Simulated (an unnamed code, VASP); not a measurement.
# Cross-check of GaN (honeycomb GaN, 1 layer) between VASP and the unnamed code, part 2 of 2

One calculation is typed for both programs; each brings its own data sets. How far apart do they land? The structure shown is the end of the unnamed-code relaxation below.

VASP 6.6.1 and the unnamed code.

So far: Starting point; the unnamed code: relaxation, PBE.

**3. VASP: single point, PBE**

Level of this step: PBE; plane waves and PAW (N, Ga_d) (VASP).

The same cell, functional, mesh and smearing now go to VASP, with its own data sets.

Lines of VASP's logs that name or quote its potential files are left out.

Input file INCAR:

```
SYSTEM = GaN
PREC = Accurate
ENCUT = 600
EDIFF = 1E-06
NELM = 120
ISMEAR = -1
SIGMA = 0.05
LREAL = .FALSE.
ALGO = Normal
GGA = PE
NBANDS = 15
LORBIT = 11
LWAVE = .FALSE.
LCHARG = .FALSE.
ISIF = 2
LDIPOL = .TRUE.
IDIPOL = 3
DIPOL = 0.5 0.5 0.5
LVHAR = .TRUE.
LASPH = .TRUE.
GGA_COMPAT = .FALSE.
EFERMI = MIDGAP
NELMDL = -8
```

Input file POSCAR:

```
GaN
1.0
    3.2111498552      0.0000000000      0.0000000000
   -1.6055749276      2.7809373500      0.0000000000
    0.0000000000      0.0000000000     15.0000000000
N Ga
1 1
Direct
    0.6666666667      0.3333333333      0.5000001521
    0.3333333334      0.6666666666      0.5000001521
```

Input file KPOINTS:

```
Automatic mesh
0
Gamma
12 12 1
0 0 0
```

The projector-augmented-wave data sets are N and Ga_d (PBE family, release 64).

Launch:

```console
> mpirun -np 1 vasp_std
```

Numbers of over 12 decimals in the logs are rounded to 6 here.

The log of the run:

```text
[banner, memory and clock lines left out]
running    1 mpi-ranks, on    1 nodes
 distrk:  each k-point on    1 cores,    1 groups
 distr:  one band on    1 cores,    1 groups

 POSCAR found type information on POSCAR N Ga
 POSCAR found :  2 types and       2 ions
 LDA part: xc-table for (Slater+PW92), standard interpolation
 POSCAR, INCAR and KPOINTS ok, starting setup
 FFT: planning ... GRIDC
 FFT: planning ... GRID_SOFT
 FFT: planning ... GRID
 WAVECAR not read
 entering main loop
       N       E                     dE             d eps       ncg     rms          rms(c)
DAV:   1     0.123431077848E+03    0.12343E+03   -0.88316E+03   570   0.122E+03
DAV:   2     0.484981851027E+01   -0.11858E+03   -0.10934E+03   690   0.277E+02
DAV:   3    -0.136516404254E+02   -0.18501E+02   -0.18295E+02   685   0.986E+01
DAV:   4    -0.143610549888E+02   -0.70941E+00   -0.70886E+00   757   0.241E+01
DAV:   5    -0.143708690098E+02   -0.98140E-02   -0.98138E-02   698   0.243E+00
DAV:   6    -0.143713548909E+02   -0.48588E-03   -0.48588E-03   851   0.496E-01
DAV:   7    -0.143713603374E+02   -0.54464E-05   -0.54465E-05   713   0.495E-02
DAV:   8    -0.143713604366E+02   -0.99225E-07   -0.99213E-07   620   0.792E-03    0.888E+00
DAV:   9    -0.115042103448E+02    0.28672E+01   -0.11538E+01   870   0.501E+01    0.305E+00
DAV:  10    -0.115181076585E+02   -0.13897E-01   -0.74225E-01   647   0.912E+00    0.219E+00
DAV:  11    -0.114810267414E+02    0.37081E-01   -0.31154E-01   778   0.894E+00    0.139E+00
DAV:  12    -0.114595560480E+02    0.21471E-01   -0.93192E-02   832   0.545E+00    0.456E-01
DAV:  13    -0.114599830021E+02   -0.42695E-03   -0.72843E-03   755   0.126E+00    0.214E-01
DAV:  14    -0.114553889623E+02    0.45940E-02   -0.90537E-03   752   0.130E+00    0.250E-01
DAV:  15    -0.114560729006E+02   -0.68394E-03   -0.70950E-04   636   0.447E-01    0.296E-02
DAV:  16    -0.114552382903E+02    0.83461E-03   -0.68696E-04   605   0.256E-01    0.647E-02
DAV:  17    -0.114554568429E+02   -0.21855E-03   -0.95286E-05   689   0.909E-02    0.463E-02
DAV:  18    -0.114560742957E+02   -0.61745E-03   -0.17513E-04   709   0.993E-02    0.375E-02
DAV:  19    -0.114563729605E+02   -0.29866E-03   -0.59313E-05   706   0.690E-02    0.888E-03
DAV:  20    -0.114564202193E+02   -0.47259E-04   -0.70007E-06   718   0.494E-02    0.808E-03
DAV:  21    -0.114564569575E+02   -0.36738E-04   -0.39037E-06   540   0.105E-02    0.107E-03
DAV:  22    -0.114564594578E+02   -0.25002E-05   -0.25665E-07   474   0.735E-03    0.555E-04
DAV:  23    -0.114564609793E+02   -0.15215E-05   -0.10483E-07   446   0.213E-03    0.168E-04
DAV:  24    -0.114564614308E+02   -0.45157E-06   -0.34851E-08   446   0.226E-03
   1 F= -.11456461E+02 E0= -.11456461E+02  d E =-.305830E-10
```

Parts of OUTCAR (step 3):

```text
ion  position               nearest neighbor table
   1  0.667  0.333  0.500-   2 1.85   2 1.85   2 1.85
   2  0.333  0.667  0.500-   1 1.85   1 1.85   1 1.85

  LATTYP: Found a hexagonal cell.
 ALAT       =     3.2111498552
 C/A-ratio  =     4.6712239155

 Subroutine GETGRP returns: Found 12 space group operations
 (whereof 12 operations were pure point group operations)

The static configuration has the point symmetry D_3h.

 Found     19 irreducible k-points:

   k-points           NKPTS =     19   k-points in BZ     NKDIM =     19   number of bands    NBANDS=     15

   dimension x,y,z NGX =    28 NGY =   28 NGZ =  120
   dimension x,y,z NGXF=    56 NGYF=   56 NGZF=  240

   ENCUT  =  600.0 eV  44.10 Ry    6.64 a.u.   6.41  6.41 29.96*2*pi/ulx,y,z

   NELECT =      18.0000    total number of electrons

 k-points in reciprocal lattice and weights: Automatic mesh
   0.00000000  0.00000000  0.00000000       0.007
   0.08333333  0.00000000  0.00000000       0.042
   0.16666667  0.00000000  0.00000000       0.042
   0.25000000  0.00000000  0.00000000       0.042
   0.33333333  0.00000000  0.00000000       0.042
   0.41666667  0.00000000  0.00000000       0.042
   0.50000000  0.00000000  0.00000000       0.021
   0.08333333  0.08333333  0.00000000       0.042
   0.16666667  0.08333333  0.00000000       0.083
[...]
0.33333333  0.25000000  0.00000000       0.083
   0.33333333  0.33333333  0.00000000       0.014

 dipolmoment           0.000000      0.000000     -0.000021 electrons x Angstroem

 average (electrostatic) potential at core
       1 -70.6068       2 -72.3049

 E-fermi :  -2.4677

 k-point     1 :       0.0000    0.0000    0.0000
  band No.  band energies     occupation
    ...
      5     -16.6732      2.00000
      6     -16.0019      2.00000
      7      -6.1215      2.00000
      8      -3.8562      2.00000
      9      -3.8562      2.00000
     10      -1.3871      0.00000
     11       1.2772      0.00000
     12       1.5162      0.00000
     13       2.7199      0.00000
     14       3.3367      0.00000
    ...

 k-point     2 :       0.0833    0.0000    0.0000
  band No.  band energies     occupation
    ...
      5     -16.6744      2.00000
      6     -15.9641      2.00000
      7      -6.0119      2.00000
      8      -4.4807      2.00000
      9      -3.9976      2.00000
     10      -0.9286      0.00000
     11       1.3658      0.00000
     12       1.6856      0.00000
     13       2.8866      0.00000
     14       3.3922      0.00000
    ...

 k-point     3 :       0.1667    0.0000    0.0000
  band No.  band energies     occupation
    ...
      5     -16.6778      2.00000
      6     -15.8456      2.00000
      7      -5.7181      2.00000
      8      -5.6945      2.00000
      9      -4.3621      2.00000
     10      -0.1396      0.00000
     11       1.5939      0.00000
     12       2.1526      0.00000
     13       3.3469      0.00000
     14       3.5402      0.00000
    ...

  Total       -0.0432067     -0.0432067     -0.0329979      0.0000000     -0.0000000      0.0000000
  in kB       -0.5167955     -0.5167955     -0.3946873      0.0000000     -0.0000000      0.0000000
  external PRESSURE =      -0.4760928 kB  Pullay stress =       0.0000000 kB

  energy-cutoff  :      600.00
  volume of cell :      133.95
      direct lattice vectors                 reciprocal lattice vectors
     3.211149855  0.000000000  0.000000000     0.311414928  0.179795492  0.000000000
    -1.605574928  2.780937350  0.000000000     0.000000000  0.359590985  0.000000000
     0.000000000  0.000000000 15.000000000     0.000000000  0.000000000  0.066666667

 POSITION                                       TOTAL-FORCE (eV/Angst)
 -----------------------------------------------------------------------------------
      1.60557      0.92698      7.50000        -0.000000      0.000000      0.000000
      0.00000      1.85396      7.50000         0.000000     -0.000000      0.000000
 -----------------------------------------------------------------------------------
    total drift:                                0.000000     -0.000000     -0.005760

  FREE ENERGIE OF THE ION-ELECTRON SYSTEM (eV)
  ---------------------------------------------------
  free  energy   TOTEN  =       -11.4564614308 eV

  energy  without entropy=      -11.4564614308  energy(sigma->0) =      -11.45646143

 vacuum level on the upper side and lower side of the slab         1.749         1.749

 total charge
# of ion       s       p       d       tot
------------------------------------------
    1        1.217   2.502   0.000   3.719
    2        0.835   0.897  10.156  11.887
--------------------------------------------------
tot          2.052   3.399  10.156  15.606

[... 3 further parts left out ...]
```

**4. Differences**

Known differences besides the potentials themselves: the cutoff is 420 eV in the unnamed code and 600 eV in VASP; the unnamed code's pressure holds a Pulay correction, VASP's none. Total energies have different zeros and are not compared.

The two programs side by side:

| quantity | unnamed code | VASP | difference |
| --- | --- | --- | --- |
| pressure (GPa) | 0.03 | -0.05 | +0.08 |
| gap on the k mesh (eV) | 2.159 | 2.161 | -0.002 |

A gap on the mesh is an upper bound, since the band edges may lie between its points. Where the cell holds vacuum, a pressure given here is an average over it and none of the material.

**5. Summary of results**

```json
{
  "difference in gap on the k mesh (single point, PBE)": "-0.0019 eV"
}
```

**Reading.** The difference in gap on the k mesh is -0.0019 eV (single point, PBE), within the 0.08 eV picked in this series as the mark of a large difference. Such differences can come from data sets, numerical settings and the points named under the comparisons, not from the functional's error against experiment.

[Lines on the potential files, build, host, timing and source positions are cut from VASP's logs without a mark.]

[Logs are printed without paths, hosts, clocks, repeated set-up lines and the standing remarks that a program may print on its own settings, such as how far it seeks lower states.]

[Hosts, paths, dates, database ids (printed as entryN), source tags and the programs' standing remarks are cut or masked in the printed files.]

[VASP runs that did not converge can be left out without a line of their own.]
